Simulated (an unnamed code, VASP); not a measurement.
## Cross-check of Ta (Cu(111) on Ta(110), film 8.4 A thick) between VASP and the unnamed code

Aim: how closely do two programs agree when they are given the same cell, functional and k mesh? The cell is taken from a series of runs on this material, whose earlier steps may have relaxed, scaled, displaced or heated it; both programs get it as it stands.

Method: plane waves, with VASP 6.6.1 beside it; PBE, in the unnamed code.

## Step 1: The starting structure

The cell holds 32 atoms: 32 Ta. Cell: a = 6.640 Å, b = 9.390 Å, c = 31.687 Å, α = 90.0°, β = 90.0°, γ = 90.0°. It derives from Ta. As first built, before any earlier steps moved the atoms or strained the cell (in the runner's words): Cu(111) slab, 5 repeats (8.4 A between outer planes), strained in the plane by up to 3.6 % to a cell of 62 A^2 of Ta(110) (4 repeats);, lowest layers held; starting gap 2.25 A. Of 4 lateral registries the lowest after a short relaxation was kept. Relaxed with the MACE-MP-0b2 potential. Lattice constants are starting values near those of PBE. Vacuum lies along c.

## Step 2: VASP: single point, PBE

A single point takes one fixed geometry, so differences don't come from the geometry; what else differs is listed under the comparison.

Lines of VASP's logs that name or quote its potential files are left out.

INCAR reads:

```
SYSTEM = Ta
PREC = Accurate
ENCUT = 400
EDIFF = 1E-06
NELM = 120
ISMEAR = -1
SIGMA = 0.1
LREAL = Auto
ALGO = Normal
GGA = PE
NBANDS = 204
LASPH = .TRUE.
LORBIT = 11
LWAVE = .FALSE.
LCHARG = .FALSE.
ISIF = 2
GGA_COMPAT = .FALSE.
KPAR = 4
```

POSCAR reads:

```
Ta
1.0
    6.6400000000      0.0000000000      0.0000000000
    0.0000000000      9.3903800000      0.0000000000
    0.0000000000      0.0000000000     31.6874600000
Ta
32
Direct
    0.0013300000      0.4993000000      0.2224400000
    0.2492400000      0.5002300000      0.2959900000
    0.9973800000      0.4996500000      0.3694800000
    0.2523800000      0.4945600000      0.4423300000
    0.2489200000      0.7512900000      0.2198600000
    0.4978900000      0.7524500000      0.2961700000
    0.2473500000      0.7495000000      0.3688000000
    0.4943500000      0.7546200000      0.4418400000
    0.0030000000      0.0015200000      0.2209400000
    0.2489100000      0.0000100000      0.2949300000
    0.9982900000      0.9999200000      0.3678500000
    0.2471800000      0.0028000000      0.4408500000
    0.2506000000      0.2528400000      0.2208500000
    0.5047000000      0.2493500000      0.2946900000
    0.2475300000      0.2496800000      0.3684800000
    0.4978300000      0.2467400000      0.4411000000
    0.4989900000      0.4997900000      0.2218000000
    0.7506700000      0.4972100000      0.2945600000
    0.4990700000      0.5002400000      0.3686900000
    0.7344800000      0.5007000000      0.4419700000
    0.7486900000      0.7520700000      0.2207600000
    0.9975200000      0.7512100000      0.2950000000
    0.7496900000      0.7507100000      0.3697300000
    0.0114500000      0.7497600000      0.4426400000
    0.5054900000      0.9990900000      0.2201700000
    0.7457900000      0.0018600000      0.2948700000
    0.4987300000      0.0001300000      0.3685800000
    0.7558300000      0.0010100000      0.4410600000
    0.7530700000      0.2522600000      0.2204600000
    0.9993500000      0.2483800000      0.2945400000
    0.7486300000      0.2500600000      0.3679900000
    0.9894400000      0.2501700000      0.4408000000
```

KPOINTS reads:

```
Automatic mesh
0
Gamma
3 2 1
0 0 0
```

The projector-augmented-wave data sets are Ta_pv (PBE family, release 64).

Run with:

```sh
> mpirun -np 4 vasp_std
```

Numbers of over 12 decimals in the logs are rounded to 6 here.

The log of the run:

```text
[banner, memory and clock lines left out]
running    4 mpi-ranks, on    1 nodes
[...]
LDA part: xc-table for (Slater+PW92), standard interpolation
 POSCAR, INCAR and KPOINTS ok, starting setup
[...]
entering main loop
       N       E                     dE             d eps       ncg     rms          rms(c)
DAV:   1     0.260273518365E+04    0.26027E+04   -0.17726E+05  2112   0.120E+03
DAV:   2    -0.227573358101E+03   -0.28303E+04   -0.27762E+04  1908   0.349E+02
DAV:   3    -0.378639975493E+03   -0.15107E+03   -0.14302E+03  1944   0.676E+01
DAV:   4    -0.389436688283E+03   -0.10797E+02   -0.10425E+02  2216   0.135E+01
[...]
DAV:  35    -0.359722738700E+03   -0.27556E-05   -0.31921E-08   920   0.357E-04    0.222E-04
DAV:  36    -0.359722740432E+03   -0.17317E-05   -0.17691E-08   912   0.265E-04    0.153E-04
DAV:  37    -0.359722741246E+03   -0.81406E-06   -0.46750E-09   912   0.196E-04
   1 F= -.35972274E+03 E0= -.35893465E+03  d E =-.157619E+01
```

From OUTCAR (step 2):

```text
  Total      -27.5954857    -30.6982442    -15.4623232     -0.0439197      0.2074405      0.8344369
  in kB      -22.3774167    -24.8934703    -12.5385309     -0.0356149      0.1682153      0.6766520
  external PRESSURE =     -19.9364726 kB  Pullay stress =       0.0000000 kB

 POSITION                                       TOTAL-FORCE (eV/Angst)
 -----------------------------------------------------------------------------------
      0.00883      4.68862      7.04856        -0.010793      0.156348      0.226769
      1.65495      4.69735      9.37917         0.074728     -0.050600     -0.567456
      6.62260      4.69190     11.70788        -0.013914      0.007742      0.354744
      1.67580      4.64411     14.01631        -0.068459      0.172575     -0.452294
      1.65283      7.05490      6.96680         0.103513      0.039891      0.800776
      3.30599      7.06579      9.38488         0.068144     -0.221136     -0.832026
      1.64240      7.03809     11.68634         0.042869      0.035395      0.313154
      3.28248      7.08617     14.00079         0.048549     -0.131412     -0.335061
      0.01992      0.01427      7.00103        -0.118096     -0.105853      0.450543
      1.65276      0.00009      9.34558         0.099463      0.058440     -0.554837
      6.62865      9.38963     11.65623         0.013999      0.005448      0.406873
      1.64128      0.02629     13.96942        -0.035088     -0.097447     -0.182237
      1.66398      2.37426      6.99818         0.113588     -0.157910      0.489125
      3.35121      2.34149      9.33798        -0.417122      0.112230     -0.476104
[...]
-----------------------------------------------------------------------------------
    total drift:                               -0.000247     -0.005207     -0.014238

  FREE ENERGIE OF THE ION-ELECTRON SYSTEM (eV)
  ---------------------------------------------------
  free  energy   TOTEN  =      -359.7227412458 eV

  energy  without entropy=     -358.1465553889  energy(sigma->0) =     -358.93464832

[... 3 further parts left out ...]
[key lines of the parts left out:]
E-fermi :  -1.6414
```

## Step 3: unnamed code: single point, PBE

The unnamed code runs on its default PAW (the set named soft_2) files.

The same cell, functional, mesh and smearing now go to the unnamed code, which takes its cutoff from its data sets.

input.yaml reads:

```yaml
crystal:
  lattice:
    - [6.64, 0.0, 0.0]
    - [0.0, 9.39038, 0.0]
    - [0.0, 0.0, 31.68746]
  atoms:
    - { symbol: Ta, position: [0.00133, 0.4993, 0.22244] }
    - { symbol: Ta, position: [0.24924, 0.50023, 0.29599] }
    - { symbol: Ta, position: [0.99738, 0.49965, 0.36948] }
    - { symbol: Ta, position: [0.25238, 0.49456, 0.44233] }
    - { symbol: Ta, position: [0.24892, 0.75129, 0.21986] }
    - { symbol: Ta, position: [0.49789, 0.75245, 0.29617] }
    - { symbol: Ta, position: [0.24735, 0.7495, 0.3688] }
    - { symbol: Ta, position: [0.49435, 0.75462, 0.44184] }
    - { symbol: Ta, position: [0.003, 0.00152, 0.22094] }
    - { symbol: Ta, position: [0.24891, 1.0e-05, 0.29493] }
    - { symbol: Ta, position: [0.99829, 0.99992, 0.36785] }
    - { symbol: Ta, position: [0.24718, 0.0028, 0.44085] }
    - { symbol: Ta, position: [0.2506, 0.25284, 0.22085] }
    - { symbol: Ta, position: [0.5047, 0.24935, 0.29469] }
    - { symbol: Ta, position: [0.24753, 0.24968, 0.36848] }
    - { symbol: Ta, position: [0.49783, 0.24674, 0.4411] }
    - { symbol: Ta, position: [0.49899, 0.49979, 0.2218] }
    - { symbol: Ta, position: [0.75067, 0.49721, 0.29456] }
    - { symbol: Ta, position: [0.49907, 0.50024, 0.36869] }
    - { symbol: Ta, position: [0.73448, 0.5007, 0.44197] }
    - { symbol: Ta, position: [0.74869, 0.75207, 0.22076] }
    - { symbol: Ta, position: [0.99752, 0.75121, 0.295] }
    - { symbol: Ta, position: [0.74969, 0.75071, 0.36973] }
    - { symbol: Ta, position: [0.01145, 0.74976, 0.44264] }
    - { symbol: Ta, position: [0.50549, 0.99909, 0.22017] }
    - { symbol: Ta, position: [0.74579, 0.00186, 0.29487] }
    - { symbol: Ta, position: [0.49873, 0.00013, 0.36858] }
    - { symbol: Ta, position: [0.75583, 0.00101, 0.44106] }
    - { symbol: Ta, position: [0.75307, 0.25226, 0.22046] }
    - { symbol: Ta, position: [0.99935, 0.24838, 0.29454] }
    - { symbol: Ta, position: [0.74863, 0.25006, 0.36799] }
    - { symbol: Ta, position: [0.98944, 0.25017, 0.4408] }
kpoints:
  mp_grid: { grid: [3, 2, 1] }
hamiltonian:
  xc: pbe
scf:
  occupations: { method: fermi_dirac, width: 0.1 }
output:
  forces: true
  eigenvalues: true
  write_density: true
  write_potential: true
  volumetric_format: npy
```

Run with:

```sh
> dft run input.yaml --threads 11 --pin off --max-ram 102400MiB --backend cuda --events-out ev --progress --plain --runs-dir out
```

The log of the run:

```text
Engine: dft, x86_64-unknown-linux-gnu
Pseudopotentials: kind: paw
Pseudopotential: Ta, paw, valence charge 13, recommended cutoff 420 eV (normal), Ta.paw
Functional definition: PBE
  parameter kappa = 0.804
  parameter beta = 0.066725
  exchange = pbe_x(kappa = kappa, mu = beta*pi^2/3)
  correlation = pbe_c(beta = beta)
device memory: the entry about to start is reckoned to put 18.5 GiB on a device that reports 78.6 GiB free
GPU FFT provider: cuFFT
GPU libraries: cuBLAS 13.8.2, cuFFT 12.4.0, cuSOLVER 12.3.4
Crystal: 32 atoms, lattice volume = 1975.780 Å³
Basis set: ecut = 420 eV, 38569 PW (Γ), exchange–correlation on 90×128×432 points (8 copies of the dense FFT grid, shifted against one another)
Bands: 250, of which v1, the nominal top of the filled ones, is band 208 counted from 1 (207 counted from 0)
Symmetry: 1 space group operations
Space group: P1 (ITA 1), of the structure as read, at distance tolerance 1.3e-4 Å
k-points: 4 of 6 (time reversal used)
Non-local potential: Ta, projectors of the file, l = 0: 3, l = 1: 2, l = 2: 2, l = 3: 1
PAW form: soft (Blöchl's): semilocal exchange-correlation on the pseudo side does not see the compensation charge
PAW one-centre angular grid: Ta, 590 points (default); XC on 64 Gauss nodes
Initial density: superposition of atomic densities (neutral atoms: chi_scale 0, normalization atom), corrected by the library's trained network
Initial wavefunctions: pseudopotential atomic-orbital guess
GPU buffer pool allocated for 622080 grid points (all kernels)
GPU transforms: local potential and band sums: pruned to the plane-wave sphere, on 45×64×216
Functional: x = pbe(κ = 0.804, μ = 0.219515), c = pbe(β = 0.066725)
SCF iter   1: F=—  HF=-317813.965902 eV  |F-HF|=—  |Δ(HF+E_count)|=         —  Δρ=5.09e-3  dr2=1.02e1  ethr=1.77e-3  ⟨swp⟩=13.2  Hψ=5105  notcnv=0
preconditioner: auto → LDOS  [metal: Δε(μ)=0.019 eV  Ē_g=3.556 eV  σ=0.100 eV  W_gap=0.05  n_scr=314 (ndim 8)  ℏωp=10.6 eV  f_vac=0.634  D(μ)=45.80/eV (n_scr^D=290)  β→1.0]
SCF iter   2: F=—  HF=-317813.626952 eV  |F-HF|=—  |Δ(HF+E_count)|=   3.39e-1  Δρ=1.44e-3  dr2=6.21e-2  ethr=1.77e-3  ⟨swp⟩=3.2  Hψ=1272  notcnv=0
SCF iter   3: F=—  HF=-317813.635731 eV  |F-HF|=—  |Δ(HF+E_count)|=   8.78e-3  Δρ=4.27e-4  dr2=1.50e-2  ethr=1.49e-5  ⟨swp⟩=3.5  Hψ=2086  notcnv=0
SCF iter   4: F=—  HF=-317813.637531 eV  |F-HF|=—  |Δ(HF+E_count)|=   1.80e-3  Δρ=1.23e-4  dr2=6.07e-4  ethr=3.59e-6  ⟨swp⟩=2.8  Hψ=1962  notcnv=0
SCF iter   5: F=—  HF=-317813.633479 eV  |F-HF|=—  |Δ(HF+E_count)|=   4.05e-3  Δρ=4.00e-5  dr2=6.28e-5  ethr=1.46e-7  ⟨swp⟩=2.0  Hψ=1642  notcnv=0
SCF iter   6: F=—  HF=-317813.637485 eV  |F-HF|=—  |Δ(HF+E_count)|=   4.01e-3  Δρ=1.26e-5  dr2=6.08e-6  ethr=1.51e-8  ⟨swp⟩=2.5  Hψ=1883  notcnv=0
SCF iter   7: F=—  HF=-317813.637491 eV  |F-HF|=—  |Δ(HF+E_count)|=   5.28e-6  Δρ=4.08e-6  dr2=5.93e-7  ethr=1.46e-9  ⟨swp⟩=3.2  Hψ=1748  notcnv=0
SCF iter   8: F=-317813.637492 eV  HF=-317813.637492 eV  |F-HF|=7.35e-8  |Δ(HF+E_count)|=   8.82e-7  Δρ=1.20e-6  dr2=8.99e-8  ethr=2.40e-11  ⟨swp⟩=24.8  Hψ=8972  notcnv=0
SCF 1 converged in 8 iterations: F = -317813.637492 eV  dr2 = 8.99e-8
  greatest PAW one-centre occupation: 0.999 electrons in one spin orbital (limit 2), on the Ta atom at site 15 (counted from 0), in its partial waves of l = 0
[...]
k-point 1: bands = [... 204 lower, 2.4094, 2.4342, 2.4487, 2.4619, 2.4799, 2.4944, 2.5893, 2.6342, ... 38 higher]
  k-point 2: bands = [... 204 lower, 1.8587, 1.8822, 1.9043, 1.9478, 2.2175, 2.2365, 2.2503, 2.2613, ... 38 higher]
  k-point 3: bands = [... 204 lower, 2.0178, 2.0343, 2.0430, 2.0570, 2.0622, 2.0802, 2.1033, 2.1193, ... 38 higher]
```

It took 2.9 s on 1 × NVIDIA H100 80GB HBM3 with 11 threads of AMD EPYC 7R13 (Zen 3), shared host; peak memory 1.3 GiB.

## Step 4: Differences

Known differences besides the potentials themselves: the data sets hold 416 valence electrons in the unnamed code (on its default PAW (the set named soft_2) files) and 352 in VASP; the cutoff is 420 eV in the unnamed code and 400 eV in VASP (PREC = Accurate, projectors in real space). Total energies have different zeros and are not compared.

Forces on 9 of the 32 atoms, those with the largest forces and the largest differences (eV/Å; atoms numbered as in POSCAR):

```
atom         unnamed x, y, z            VASP x, y, z
 Ta5     0.103, 0.041, 0.800     0.104, 0.040, 0.801
 Ta6   0.068, -0.219, -0.824   0.068, -0.221, -0.832
Ta14   -0.415, 0.112, -0.467   -0.417, 0.112, -0.476
Ta19   -0.053, -0.005, 0.310   -0.051, -0.005, 0.319
Ta21    0.035, -0.057, 0.622    0.036, -0.058, 0.622
Ta24  -0.342, -0.075, -0.507  -0.341, -0.075, -0.506
Ta25    -0.269, 0.052, 0.540    -0.270, 0.051, 0.538
Ta26   0.280, -0.310, -0.543   0.280, -0.312, -0.549
Ta30    0.119, 0.142, -0.453    0.120, 0.145, -0.461
```

The forces differ by 3.1 meV/Å r.m.s., which is 1.1 % of the r.m.s. force of 0.283 eV/Å (both taken over all components). Where the cell holds vacuum, a pressure given here is an average over it and none of the material.

## Step 5: What came out

- r.m.s. force difference (single point, PBE): 1.1 % of the r.m.s. force

In words: The r.m.s. force difference is 1.1 % of the r.m.s. force (single point, PBE), within the 3 % picked in this series as the mark of a large difference. The data sets hold unlike numbers of valence electrons (416 in the unnamed code and 352 in VASP), so part of the differences may come from the potentials. Such differences can come from data sets, numerical settings and the points named under the comparisons, not from the functional's error against experiment.

[Lines on the potential files, build, host, timing and source positions are cut from VASP's logs without a mark.]

[Logs are printed without paths, hosts, clocks, repeated set-up lines and the standing remarks that a program may print on its own settings, such as how far it seeks lower states.]

[Hosts, paths, dates, database ids (printed as entryN), source tags and the programs' standing remarks are cut or masked in the printed files.]

[VASP runs that did not converge can be left out without a line of their own.]
